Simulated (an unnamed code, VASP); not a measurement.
# ZrSe2 in two plane-wave programs, part 2 of 2

Wanted: the spread between two codes on one cell, functional and k mesh. Of the first pair: The structure shown is the start of the unnamed-code relaxation below; VASP solves that cell, so the two are compared at the walk's first step.

VASP 6.6.1 and the unnamed code.

So far: Starting point; the unnamed code: relaxation, PBE with D3(BJ); VASP: single point, PBE with D3(BJ), start cell, pair 1.

## 3. VASP: single point, PBE with D3(BJ), start cell, pair 1 (continued)

Level of this step: PBE with D3(BJ); plane waves and PAW (Se, Zr_sv) (VASP).

Numbers of over 12 decimals in the logs are rounded to 6 here.

OUTCAR, selected parts (step 3):

```text
ion  position               nearest neighbor table
   1  0.333  0.667  0.000-   3 2.64   3 2.64   3 2.64
   2  0.667  0.333  0.515-   3 2.64   3 2.64   3 2.64
   3  0.000  0.000  0.257-   1 2.64   2 2.64   1 2.64   1 2.64   2 2.64   2 2.64

  LATTYP: Found a hexagonal cell.
 ALAT       =     3.6700000000
 C/A-ratio  =     1.6730245232

 Subroutine GETGRP returns: Found 12 space group operations
 (whereof  6 operations were pure point group operations)

The static configuration has the point symmetry C_3v.
 The point group associated with its full space group is D_3d.

 Found     35 irreducible k-points:

   k-points           NKPTS =     35   k-points in BZ     NKDIM =     35   number of bands    NBANDS=     18

   dimension x,y,z NGX =    24 NGY =   24 NGZ =   40
   dimension x,y,z NGXF=    48 NGYF=   48 NGZF=   80

   ENCUT  =  400.0 eV  29.40 Ry    5.42 a.u.   5.98  5.98 10.01*2*pi/ulx,y,z

   NELECT =      24.0000    total number of electrons

 k-points in reciprocal lattice and weights: Automatic mesh
   0.00000000  0.00000000  0.00000000       0.004
   0.12500000 -0.00000000  0.00000000       0.023
   0.25000000 -0.00000000  0.00000000       0.023
   0.37500000  0.00000000  0.00000000       0.023
   0.50000000 -0.00000000  0.00000000       0.012
   0.12500000  0.12500000  0.00000000       0.023
   0.25000000  0.12500000  0.00000000       0.047
   0.37500000  0.12500000  0.00000000       0.047
   0.25000000  0.25000000  0.00000000       0.023
[...]
0.25000000  0.25000000  0.50000000       0.023
   0.37500000  0.25000000  0.50000000       0.023

 average (electrostatic) potential at core
       1 -52.7248       2 -52.7248       3 -79.1571

 E-fermi :   5.1208

 k-point     1 :       0.0000    0.0000    0.0000
  band No.  band energies     occupation
    ...
      8       2.3481      2.00000
      9       2.3481      2.00000
     10       4.9655      2.00000
     11       5.1230      0.76066
     12       5.1230      0.76056
     13       6.1454      0.00000
     14       6.1454      0.00000
     15       6.3889      0.00000
     16       9.4384      0.00000
     17       9.4384      0.00000
    ...

 k-point     2 :       0.1250   -0.0000    0.0000
  band No.  band energies     occupation
    ...
      8       2.0709      2.00000
      9       2.4300      2.00000
     10       3.8691      2.00000
     11       4.5573      2.00000
     12       4.9202      2.00000
     13       6.1183      0.00000
     14       6.7157      0.00000
     15       6.7384      0.00000
     16       9.0593      0.00000
     17       9.4316      0.00000
    ...

 k-point     3 :       0.2500   -0.0000    0.0000
  band No.  band energies     occupation
    ...
      8       1.6641      2.00000
      9       2.1465      2.00000
     10       2.5578      2.00000
     11       3.9510      2.00000
     12       4.2397      2.00000
     13       5.7823      0.00000
     14       7.3042      0.00000
     15       7.3271      0.00000
     16       9.5609      0.00000
     17       9.7011      0.00000
    ...

 Edisp (eV)   -1.23840

  Total       2.05541     2.05541     1.42253     0.00000     0.00000    -0.00000
  in kB      45.98095    45.98095    31.82290     0.00000     0.00000    -0.00000
  external pressure =       41.26 kB  Pullay stress =        0.00 kB

  energy-cutoff  :      400.00
  volume of cell :       71.62
      direct lattice vectors                 reciprocal lattice vectors
     3.670000000  0.000000000  0.000000000     0.272479564  0.157316161  0.000000000
    -1.835000000  3.178313000  0.000000000     0.000000000  0.314632322  0.000000000
     0.000000000  0.000000000  6.140000000     0.000000000  0.000000000  0.162866450

 POSITION                                       TOTAL-FORCE (eV/Angst)
 -----------------------------------------------------------------------------------
      0.00000      2.11888      0.00000         0.000000      0.000000     -0.620235
      1.83500      1.05944      3.16000        -0.000000     -0.000000      0.620235
      0.00000      0.00000      1.58000         0.000000      0.000000      0.000000
 -----------------------------------------------------------------------------------
    total drift:                               -0.000000      0.000000      0.000001

  FREE ENERGIE OF THE ION-ELECTRON SYSTEM (eV)
  ---------------------------------------------------
  free  energy   TOTEN  =       -20.6844964480 eV

  energy  without entropy=      -20.6843898275  energy(sigma->0) =      -20.68444314

 total charge
# of ion       s       p       d       tot
------------------------------------------
    1        1.465   2.422   0.033   3.921
    2        1.465   2.422   0.033   3.921
    3        2.175   6.020   1.537   9.732
--------------------------------------------------
tot          5.106  10.864   1.604  17.574

[... 3 further parts left out ...]
```

The run ends at a pressure of 4.13 GPa, with forces up to 0.62 eV/Å.

## 4. Comparison

Known differences besides the potentials themselves: fixed occupations in the unnamed code, narrow Gaussian smearing in VASP; the data sets hold 44 valence electrons in the unnamed code (on its default PAW (the set named soft_2) files) and 24 in VASP; the cutoff is 420 eV in the unnamed code and 400 eV in VASP. Total energies have different zeros and are not compared.

Forces (eV/Å; atoms numbered as in POSCAR):

```
atom       unnamed x, y, z          VASP x, y, z
 Se1  0.000, 0.000, -0.582  0.000, 0.000, -0.620
 Se2   0.000, 0.000, 0.582   0.000, 0.000, 0.620
 Zr3   0.000, 0.000, 0.000   0.000, 0.000, 0.000
```

The forces differ by 18 meV/Å r.m.s., which is 6.2 % of the r.m.s. force of 0.292 eV/Å (both taken over all components).

## 5. The unnamed code: relaxation, PBE with D3(BJ)

This run makes the geometry at which the two programs are then compared. The cell compared in this pair holds 70.86 Å³, against 71.62 Å³ for the pair before.

The structure compared here is the end of the unnamed-code relaxation.

This is the run of step 2 again, met here at its other cell.

## 6. VASP: single point, PBE with D3(BJ), cell relaxed in part, pair 2

The same cell, functional and mesh now go to VASP, with its own data sets.

The input, INCAR:

```
SYSTEM = ZrSe2
PREC = Accurate
ENCUT = 500
EDIFF = 1E-06
NELM = 120
ISMEAR = 0
SIGMA = 0.01
LREAL = .FALSE.
ALGO = Normal
GGA = PE
IVDW = 12
NBANDS = 18
LASPH = .TRUE.
LORBIT = 11
LWAVE = .FALSE.
LCHARG = .FALSE.
ISIF = 2
GGA_COMPAT = .FALSE.
```

The input, POSCAR:

```
ZrSe2
1.0
    3.6700000000      0.0000000000      0.0000000000
   -1.8350000000      3.1783132319      0.0000000000
    0.0000000000      0.0000000000      6.0750310880
Se Zr
2 1
Direct
    0.3333333333      0.6666666667      0.9895703478
    0.6666666667      0.3333333333      0.5250876327
    0.0000000000      0.0000000000      0.2573289902
```

The input, KPOINTS:

```
Automatic mesh
0
Gamma
8 8 4
0 0 0
```

The projector-augmented-wave data sets are Se and Zr_sv (PBE family, release 64).

The run is started by

```
$ mpirun -np 1 vasp_std
```

What it wrote:

```text
[... set-up lines as in an earlier step ...]
 entering main loop
       N       E                     dE             d eps       ncg     rms          rms(c)
DAV:   1     0.161423764547E+03    0.16142E+03   -0.11664E+04  1260   0.118E+03
DAV:   2    -0.972502510192E+01   -0.17115E+03   -0.16800E+03  1644   0.289E+02
DAV:   3    -0.206190580093E+02   -0.10894E+02   -0.10849E+02  2134   0.609E+01
DAV:   4    -0.208568288472E+02   -0.23777E+00   -0.23742E+00  1724   0.865E+00
[...]
DAV:  11    -0.194654352584E+02    0.32701E-04   -0.74516E-05  1506   0.548E-02    0.260E-02
DAV:  12    -0.194654477566E+02   -0.12498E-04   -0.24151E-05  1486   0.354E-02    0.733E-03
DAV:  13    -0.194654476545E+02    0.10211E-06   -0.10113E-06  1188   0.770E-03
   1 F= -.20719543E+02 E0= -.20719543E+02  d E =-.120361E-07
```

From OUTCAR (step 6):

```text
 Edisp (eV)   -1.25409

  Total       1.13163     1.13163     0.09070     0.00000     0.00000     0.00000
  in kB      25.58613    25.58613     2.05066     0.00000     0.00000     0.00000
  external pressure =       17.74 kB  Pullay stress =        0.00 kB

 POSITION                                       TOTAL-FORCE (eV/Angst)
 -----------------------------------------------------------------------------------
     -0.00000      2.11888      6.01167        -0.000000     -0.000000     -0.052150
      1.83500      1.05944      3.18992         0.000000      0.000000      0.052150
      0.00000      0.00000      1.56328         0.000000      0.000000      0.000000
 -----------------------------------------------------------------------------------
    total drift:                               -0.000000     -0.000000      0.000001

  FREE ENERGIE OF THE ION-ELECTRON SYSTEM (eV)
  ---------------------------------------------------
  free  energy   TOTEN  =       -20.7195425627 eV

  energy  without entropy=      -20.7195425507  energy(sigma->0) =      -20.71954256

[... 1 part as in an earlier step ...]

[... 2 further parts left out ...]
[key lines of the parts left out:]
E-fermi :   5.2156
```

The run ends at a pressure of 1.77 GPa, with forces up to 0.052 eV/Å.

## 7. Comparison

What differs besides the data sets and the points named for the pairs above, as far as they apply: the data sets hold 44 valence electrons in the unnamed code (on its default PAW (the set named soft_2) files) and 24 in VASP; the cutoff is 420 eV in the unnamed code and 500 eV in VASP; the unnamed code's pressure holds a Pulay correction, VASP's none. Total energies have different zeros and are not compared.

Both answers:

```
      quantity  unnamed  VASP  difference
pressure (GPa)    1.78  1.77       +0.01
```

Forces (eV/Å; atoms numbered as in POSCAR):

```
atom       unnamed x, y, z          VASP x, y, z
 Se1   0.000, 0.000, 0.001  0.000, 0.000, -0.052
 Se2  0.000, 0.000, -0.001   0.000, 0.000, 0.052
 Zr3   0.000, 0.000, 0.000   0.000, 0.000, 0.000
```

The forces differ by 25 meV/Å r.m.s., where the r.m.s. force is 0.000 eV/Å in the unnamed code and 0.025 eV/Å in VASP: the atoms lie near their places of rest in the unnamed code, so a percentage would say little (all taken over all components).

## 8. Summary of results

* r.m.s. force difference (single point, PBE with D3(BJ), start cell, pair 1): 6.2 % of the r.m.s. force
* r.m.s. force difference (single point, PBE with D3(BJ), cell relaxed in part, pair 2): 25 meV/Å

**Reading.** The r.m.s. force difference is 25 meV/Å (single point, PBE with D3(BJ), cell relaxed in part, pair 2), beyond the 12 meV/Å picked in this series as the mark of a large difference. The data sets hold unlike numbers of valence electrons (44 in the unnamed code and 24 in VASP), so part of the differences may come from the potentials. What causes the difference of the single point, PBE with D3(BJ), start cell, pair 1 pair stays open here. What causes the difference of the single point, PBE with D3(BJ), cell relaxed in part, pair 2 pair stays open here. Such differences can come from data sets, numerical settings and the points named under the comparisons, not from the functional's error against experiment.

[Lines on the potential files, build, host, timing and source positions are cut from VASP's logs without a mark.]

[Logs are printed without paths, hosts, clocks, repeated set-up lines and the standing remarks that a program may print on its own settings, such as how far it seeks lower states.]

[Hosts, paths, dates, database ids (printed as entryN), source tags and the programs' standing remarks are cut or masked in the printed files.]

[VASP runs that did not converge can be left out without a line of their own.]
